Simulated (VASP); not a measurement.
Input:

```xyz
3
Lattice="0.0000 2.6787 2.6787 2.6787 0.0000 2.6787 2.6787 2.6787 0.0000" Properties=species:S:1:pos:R:3 pbc="T T T"
Co     0.0000     0.0000     0.0000
Si     1.3643     1.3393     1.3393
Si     4.0180     4.0180     4.0180
```

Calculation: PBE GGA, VASP's PBE PAW potentials (set 64) (plane waves; VASP). Numerical set-up: 480 eV cut-off, 10×10×10 Γ-centred mesh, first-order Methfessel-Paxton smearing of 0.10 eV, potentials Co Si.

Question: Give the force on each atom (eV/Å).

Answer: 
```csv
atom,Fx,Fy,Fz
Co1,0.148,0.000,0.000
Si2,-0.216,0.000,0.000
Si3,0.068,0.000,0.000
```

Question: Give the stress tensor in GPa (positive for a compressed cell).

Answer: 
```
 0.08   0.00   0.00
 0.00   0.10  -0.88
 0.00  -0.88   0.10
```
The pressure is its mean diagonal, 0.10 GPa.

The compound is CoSi2 in the fluorite structure. This cell was strained or had an atom moved on purpose. The run is not spin-polarised, so no magnetic state was tried. The electron count is odd and the run is not spin-polarised, which forces a metal.
